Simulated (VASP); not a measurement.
# Ca2TeSe (P4/mmm) in VASP: G0W0 quasiparticle levels with PBE

Aim: the G0W0 quasiparticle levels of Ca2TeSe with PBE.

Program: VASP 6.6.1. These are calculated values, not measurements. Logs are shortened: lines on timing, memory, paths and dates and some standing lists are left out, and cuts for length are marked.

### 1 The cell of the first run

The structure is tetragonal, space group P4/mmm (No. 123). Conventional cell: a = 4.367 Å, b = 4.367 Å, c = 6.175 Å, α = 90.00°, β = 90.00°, γ = 90.00°. Se (site symmetry 4/mmm) has 6 Ca at 3.09 Å within 4.1 Å. Within 4.1 Å of Ca (site symmetry 4/mmm) lie 2 Se at 3.09 Å and 4 Te at 3.09 Å. Ca (site symmetry 4/mmm) has 2 Te at 3.09 Å and 4 Se at 3.09 Å within 4.1 Å. Te (site symmetry 4/mmm) has 6 Ca at 3.09 Å within 4.1 Å.

### 2 G0W0 quasiparticle levels, PBE

POSCAR

```
Ca2TeSe
1.0
    4.3667779991      0.0000000000      0.0000000000
    0.0000000000      4.3667779991      0.0000000000
    0.0000000000      0.0000000000      6.1748506499
Se Ca Te
1 2 1
Direct
    0.0000000000      0.0000000000      0.0000000000
    0.0000000000      0.0000000000      0.5000000000
    0.5000000000      0.5000000000      0.0000000000
    0.5000000000      0.5000000000      0.5000000000
```

INCAR.step1

```
SYSTEM = Ca2TeSe
ALGO = Normal
EDIFF = 1E-8
ENCUT = 500
GGA = PE
ISMEAR = 0
LASPH = .TRUE.
LCHARG = .FALSE.
LREAL = .FALSE.
LWAVE = .TRUE.
NELM = 60
PREC = Accurate
SIGMA = 0.01
```

INCAR.step2

```
SYSTEM = Ca2TeSe
ALGO = Exact
EDIFF = 1E-8
ENCUT = 500
GGA = PE
ISMEAR = 0
ISTART = 1
LASPH = .TRUE.
LCHARG = .FALSE.
LOPTICS = .TRUE.
LREAL = .FALSE.
LWAVE = .TRUE.
NBANDS = 367
NELM = 1
PREC = Accurate
SIGMA = 0.01
```

INCAR.step3

```
SYSTEM = Ca2TeSe
ALGO = EVGW0
EDIFF = 1E-8
ENCUT = 500
ENCUTGW = 120.0
GGA = PE
ISMEAR = 0
ISTART = 1
LASPH = .TRUE.
LCHARG = .FALSE.
LREAL = .FALSE.
LWAVE = .FALSE.
NBANDS = 367
NBANDSGW = 24
NELMGW = 1
NOMEGA = 48
PREC = Accurate
PRECFOCK = Fast
SIGMA = 0.01
```

KPOINTS

```
k-points
0
G
  4 4 2
  0 0 0
```

Potentials or basis: VASP PAW PBE potentials, release 64 (Se_GW, Ca_sv_GW, Te_GW).

Command:

```
> cat potpaw_PBE.64/Se_GW/POTCAR potpaw_PBE.64/Ca_sv_GW/POTCAR potpaw_PBE.64/Te_GW/POTCAR > POTCAR
> cp INCAR.step1 INCAR
> mpirun -np 1 vasp_std > vasp.out
> cp INCAR.step2 INCAR
> mpirun -np 1 vasp_std > vasp.out
> cp INCAR.step3 INCAR
> mpirun -np 1 vasp_std > vasp.out
```

OUTCAR:

```text
SYSTEM = Ca2TeSe
   EDIFF = 1E-8
   ENCUT = 500
   ENCUTGW = 120.0
   GGA = PE
   ISMEAR = 0
   ISTART = 1
   LASPH = .TRUE.
   LREAL = .FALSE.
   NELMGW = 1
   PREC = Accurate
   PRECFOCK = Fast

 ion  position               nearest neighbor table
   1  0.000  0.000  0.000-   2 3.09   2 3.09   3 3.09   3 3.09   3 3.09   3 3.09
   2  0.000  0.000  0.500-   1 3.09   1 3.09   4 3.09   4 3.09   4 3.09   4 3.09
   3  0.500  0.500  0.000-   4 3.09   4 3.09   1 3.09   1 3.09   1 3.09   1 3.09
   4  0.500  0.500  0.500-   3 3.09   3 3.09   2 3.09   2 3.09   2 3.09   2 3.09

  LATTYP: Found a simple tetragonal cell.
 ALAT       =     4.3667779991
 C/A-ratio  =     1.4140518825

  Lattice vectors:

 A1 = (   4.3667779991,   0.0000000000,   0.0000000000)
 A2 = (   0.0000000000,   4.3667779991,   0.0000000000)
 A3 = (   0.0000000000,   0.0000000000,   6.1748506499)

Analysis of symmetry for initial positions (statically):
=====================================================================
 Subroutine PRICEL returns:
 Original cell was already a primitive cell.

 Routine SETGRP: Setting up the symmetry group for a
 simple tetragonal supercell.

 Subroutine GETGRP returns: Found 16 space group operations
 (whereof 16 operations were pure point group operations)
 out of a pool of 16 trial point group operations.

The static configuration has the point symmetry D_4h.

Analysis of symmetry for dynamics (positions and initial velocities):
=====================================================================
 Subroutine PRICEL returns:
 Original cell was already a primitive cell.

 Routine SETGRP: Setting up the symmetry group for a
 simple tetragonal supercell.

 Subroutine GETGRP returns: Found 16 space group operations
 (whereof 16 operations were pure point group operations)
 out of a pool of 16 trial point group operations.

The dynamic configuration has the point symmetry D_4h.

 Subroutine INISYM returns: Found 16 space group operations
 (whereof 16 operations are pure point group operations),
 and found     1 'primitive' translations

----------------------------------------------------------------------------------------

                                     Primitive cell

  volume of cell :     117.7467

  direct lattice vectors                    reciprocal lattice vectors
     4.366777999  0.000000000  0.000000000     0.229001795  0.000000000  0.000000000
     0.000000000  4.366777999  0.000000000     0.000000000  0.229001795  0.000000000
     0.000000000  0.000000000  6.174850650     0.000000000  0.000000000  0.161947237

  length of vectors
     4.366777999  4.366777999  6.174850650     0.229001795  0.229001795  0.161947237

  position of ions in fractional coordinates (direct lattice)
     0.000000000  0.000000000  0.000000000
     0.000000000  0.000000000  0.500000000
     0.500000000  0.500000000  0.000000000
     0.500000000  0.500000000  0.500000000

  ion indices of the primitive-cell ions
   primitive index   ion index
                 1           1
                 2           2
                 3           3
                 4           4

----------------------------------------------------------------------------------------

 KPOINTS: k-points

Automatic generation of k-mesh.
 Grid dimensions read from file:
 generate k-points for:    4    4    2

 Generating k-lattice:

  Cartesian coordinates                     Fractional coordinates (reciprocal lattice)
     0.057250449  0.000000000  0.000000000     0.250000000  0.000000000  0.000000000
     0.000000000  0.057250449  0.000000000     0.000000000  0.250000000  0.000000000
     0.000000000  0.000000000  0.080973618     0.000000000  0.000000000  0.500000000

  Length of vectors
     0.057250449  0.057250449  0.080973618

  Shift w.r.t. Gamma in fractional coordinates (k-lattice)
     0.000000000  0.000000000  0.000000000

 Subroutine IBZKPT returns following result:
 ===========================================

 Found     12 irreducible k-points:

 Following reciprocal coordinates:
            Coordinates               Weight
  0.000000  0.000000  0.000000      1.000000
  0.250000  0.000000  0.000000      4.000000
  0.500000  0.000000  0.000000      2.000000
  0.250000  0.250000  0.000000      4.000000
  0.500000  0.250000  0.000000      4.000000
  0.500000  0.500000  0.000000      1.000000
  0.000000  0.000000  0.500000      1.000000
  0.250000  0.000000  0.500000      4.000000
  0.500000  0.000000  0.500000      2.000000
  0.250000  0.250000  0.500000      4.000000
  0.500000  0.250000  0.500000      4.000000
  0.500000  0.500000  0.500000      1.000000
   k-points           NKPTS =     12   k-points in BZ     NKDIM =     32   number of bands    NBANDS=    367
   number of dos      NEDOS =    301   number of ions     NIONS =      4
   total plane-waves  NPLWV =  49152
   dimension x,y,z NGX =    32 NGY =   32 NGZ =   48
   dimension x,y,z NGXF=    64 NGYF=   64 NGZF=   96
   ions per type =               1   2   1
   NGX,Y,Z   is equivalent  to a cutoff of  12.18, 12.18, 12.92 a.u.
   NGXF,Y,Z  is equivalent  to a cutoff of  24.37, 24.37, 25.85 a.u.
 SYSTEM =  Ca2TeSe
   PREC   = accura    normal or accurate (medium, high low for compatibility)
   ISTART =      1    job   : 0-new  1-cont  2-samecut
   ICHARG =      0    charge: 1-file 2-atom 10-const
   ISPIN  =      1    spin polarized calculation?
   LNONCOLLINEAR =      F non collinear calculations
   LSORBIT =      F    spin-orbit coupling
   LASPH  =      T    aspherical Exc in radial PAW
   ENCUT  =  500.0 eV  36.75 Ry    6.06 a.u.   7.96  7.96 11.26*2*pi/ulx,y,z
   NELM   =     60;   NELMIN=  2; NELMDL=  0     # of ELM steps
   EDIFF  = 0.1E-07   stopping-criterion for ELM
   LREAL  =      F    real-space projection
   EDIFFG = 0.1E-06   stopping-criterion for IOM
   NSW    =      0    number of steps for IOM
   IBRION =     -1    ionic relax: 0-MD 1-quasi-New 2-CG
   NFREE  =      0    steps in history (QN), initial steepest desc. (CG)
   ISIF   =      0    stress and relaxation
   ISYM   =      3    0-nonsym 1-usesym 2-fastsym
   POTIM  = 0.5000    time-step for ionic-motion
   TEBEG  =    0.0;   TEEND  =   0.0 temperature during run
   PSTRESS=    0.0 pullay stress
   NELECT =      32.0000    total number of electrons
   NUPDOWN=      -1.0000    fix difference up-down
   EMIN   =  10.00;   EMAX   =-10.00  energy-range for DOS
   EFERMI =   0.00;   METHOD = LEGACY
   ISMEAR =     0;   SIGMA  =   0.01  broadening in eV -4-tet -1-fermi 0-gaus
   EFERMI_NEDOS =   21; number of points for ismear=-14 and -15
   IALGO  =     38    algorithm
   IMIX   =      4    mixing-type and parameters
     AMIX     =   0.40;   BMIX     =  1.00
     AMIX_MAG =   1.60;   BMIX_MAG =  1.00
  volume/ion in A,a.u.               =      29.44       198.65
  Fermi-wavevector in a.u.,A,eV,Ry     =   1.060414  2.003891 15.299437  1.124477
  Thomas-Fermi vector in A             =   2.195794
   LORBIT       =      0    0 simple, 1 ext, 2 COOP (PROOUT), +10 PAW based schemes
   GGA     = PE    functional components
   LHFCALC =     T    Hartree Fock is set to
   PRECFOCK=fast      Normal, Fast or Accurate (Low or Medium for compatibility)
   ENCUT4O =  -1.0   cutoff for four orbital integrals eV
   NKREDX  =     1    reduce k-point grid by
   NKREDY  =     1    reduce k-point grid by
   NKREDZ  =     1    reduce k-point grid by
   AEXX    =    1.0000 exact exchange contribution
   HFSCREEN=    0.0000 screening length (either q_TF or 0.3 A-1)
   HFSCREENC=   0.0000 screening length for correlation (either q_TF or 0.3 A-1)
   ENCUTFOCK=  -1.0 apply spherical cutoff to Coloumb kernel
   IVDW    =     0    specifies the selected vdW correction
   LEPSILON=     F    determine dielectric tensor
   LRPA    =     F    only Hartree local field effects (RPA)
   LRPAFORCE           =     F    calculate RPA forces
   ENCUTGW             = 120.0    cutoff for response function in eV
   ENCUTGWSOFT         =  96.0    soft cutoff for Coulomb kernel in GW response function in eV
   ENCUTLF             =  -1.0    cutoff for local field effects
   NELMGW              =     1    number of iterations in solving QP/BSE equation
   NELMHF              =     1    number of iterations in the inner HF iteration
   NKREDLFX            =     1    NKREDLFY  =   1   NKREDLFZ  =   1
 non-spin polarized calculation
 Gauss-broadening in eV      SIGMA  =   0.01
  energy-cutoff  :      500.00
  volume of cell :      117.75
 maximum number of plane-waves:      3048
 NGX is ok and might be reduce to    32
  NGX = 18; NGY = 18; NGZ = 28
   NGX = 15   NGY = 15   NGZ = 23
 maximum number of plane-waves:       380
 NGX is ok and might be reduce to    18

 QP shifts <psi_nk| G(iteration)W_0 |psi_nk>: iteration 1
 for sc-GW calculations column KS-energies equals QP-energies in previous step
 and V_xc(KS)=  KS-energies - (<T + V_ion + V_H > + <T+V_H+V_ion>^1  + <V_x>^1)

 k-point   1 :       0.0000    0.0000    0.0000
  band No.  KS-energies  QP-energies   sigma(KS)   V_xc(KS)     V^pw_x(r,r')   Z            occupation Imag(sigma)

      1     -36.2006     -37.4162     -22.8370     -20.7369     -34.4477       0.5788       2.0000       1.1133
      2     -36.1099     -37.2627     -22.7338     -20.7393     -34.4534       0.5780       2.0000       1.1380
      3     -17.2483     -18.9704     -22.3874     -19.8631     -27.8236       0.6822       2.0000       0.4713
      4     -17.1842     -18.9170     -22.4370     -19.9171     -27.8353       0.6876       2.0000       0.4475
      5     -17.1842     -18.9170     -22.4370     -19.9171     -27.8353       0.6876       2.0000       0.4475
      6     -17.1357     -18.7927     -22.3340     -19.9201     -27.8493       0.6865       2.0000       0.4664
[... 16 lines left out ...]
     23       7.8641       9.2733     -11.3768     -13.2341      -7.1349       0.7588       0.0000      -0.2207
     24       8.4440       8.9988      -8.9837      -9.6977      -4.8615       0.7771       0.0000      -0.2167

 k-point   2 :       0.2500    0.0000    0.0000
  band No.  KS-energies  QP-energies   sigma(KS)   V_xc(KS)     V^pw_x(r,r')   Z            occupation Imag(sigma)

      1     -36.2000     -37.4234     -22.8377     -20.7379     -34.4485       0.5826       2.0000       1.1136
      2     -36.1093     -37.2684     -22.7343     -20.7402     -34.4541       0.5813       2.0000       1.1383
      3     -17.2448     -18.9729     -22.3970     -19.8747     -27.8302       0.6851       2.0000       0.4691
      4     -17.1998     -18.9198     -22.3978     -19.8831     -27.8111       0.6840       2.0000       0.4661
      5     -17.1808     -18.9170     -22.4432     -19.9263     -27.8375       0.6898       2.0000       0.4453
      6     -17.1561     -18.7930     -22.2781     -19.8714     -27.8174       0.6802       2.0000       0.4916
[... 16 lines left out ...]
     23       9.0896      10.4598     -11.7137     -13.5491      -7.2077       0.7465       0.0000      -0.2673
     24       9.1890      10.9581     -11.8813     -14.3249      -6.5362       0.7240       0.0000      -0.3621
[... 250 lines left out ...]
     23       9.3639      10.8695     -11.3622     -13.4102      -6.4018       0.7352       0.0000      -0.3221
     24       9.5765      11.0684     -11.5651     -13.5872      -6.6450       0.7378       0.0000      -0.3238

 k-point  12 :       0.5000    0.5000    0.5000
  band No.  KS-energies  QP-energies   sigma(KS)   V_xc(KS)     V^pw_x(r,r')   Z            occupation Imag(sigma)

      1     -36.1984     -37.4391     -22.8388     -20.7407     -34.4501       0.5913       2.0000       1.1158
      2     -36.1073     -37.2824     -22.7355     -20.7435     -34.4558       0.5899       2.0000       1.1415
      3     -17.2409     -18.9669     -22.3839     -19.8837     -27.8253       0.6903       2.0000       0.4806
      4     -17.2048     -18.9310     -22.4124     -19.8784     -27.8111       0.6812       2.0000       0.4538
      5     -17.2048     -18.9310     -22.4124     -19.8784     -27.8111       0.6812       2.0000       0.4538
      6     -17.1648     -18.8023     -22.2788     -19.8553     -27.8146       0.6757       2.0000       0.4825
[... 16 lines left out ...]
     23       9.1703      11.0065     -12.2136     -14.7033      -7.2836       0.7375       0.0000      -0.2973
     24       9.3516      11.1290     -12.5894     -15.0129      -7.6053       0.7334       0.0000      -0.3073
```

Run time: 63 min. Hardware: 1 thread of Intel Xeon 8259CL, shared host; peak memory 2.7 GiB.

What came out:

```yaml
Quasiparticle_gap: 3.22 eV
Least_direct_quasiparticle_gap: 3.22 eV
Band_gap_of_the_starting_levels_on_the_mesh: 1.71 eV
Least_direct_gap_of_the_starting_levels_on_the_mesh: 1.71 eV
```

Caveat: the k points lie up to 0.51 Å⁻¹ apart; bands, screening cutoff and mesh are small and nothing is extrapolated, so the quasiparticle values aren't converged; spin-orbit coupling is left out, which moves the levels of the heavy elements.
